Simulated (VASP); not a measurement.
```xyz
6
Lattice="5.2440 0.0000 0.0000 0.0000 6.2428 0.0000 0.0000 0.0000 3.8745" Properties=species:S:1:pos:R:3 pbc="T T T"
Fe     0.0000     0.0000     0.0000
Fe     2.6220     3.1214     1.9372
Te     1.1764     2.2648     0.0000
Te     4.0677     3.9780     0.0000
Te     3.7984     0.8566     1.9372
Te     1.4456     5.3862     1.9372
```

All values below come from PBEsol GGA, VASP's PBE PAW potentials (set 64) (plane waves; VASP). Settings: 300 eV cut-off, 3×3×4 Γ-centred mesh, Fermi-Dirac smearing of 0.10 eV, potentials Fe Te.

At this cut-off the stress carries a Pulay error, which pulls relaxed volumes low.

Q: Which forces act on the atoms, in eV/Å?

A: 
| atom | Fx | Fy | Fz |
|---|---|---|---|
| Fe1 | 0.000 | 0.000 | 0.000 |
| Fe2 | 0.000 | 0.000 | 0.000 |
| Te3 | 0.214 | -0.125 | 0.000 |
| Te4 | -0.214 | 0.125 | 0.000 |
| Te5 | 0.214 | 0.125 | 0.000 |
| Te6 | -0.214 | -0.125 | 0.000 |

Q: Give the stress tensor in GPa (positive for a compressed cell).

A: 
```
-3.33   0.00   0.00
 0.00  -3.85   0.00
 0.00   0.00  -3.98
```
The pressure is its mean diagonal, -3.72 GPa.

The structure comes from a computed database's FeTe2 entry (Pnnm); how it stands against other phases isn't given here. The cell was not relaxed at this level. The k-mesh is coarse (spacing up to 0.41 per Å, 2π included), so the numbers may not be converged in it. The run is not spin-polarised, so no magnetic state was tried.
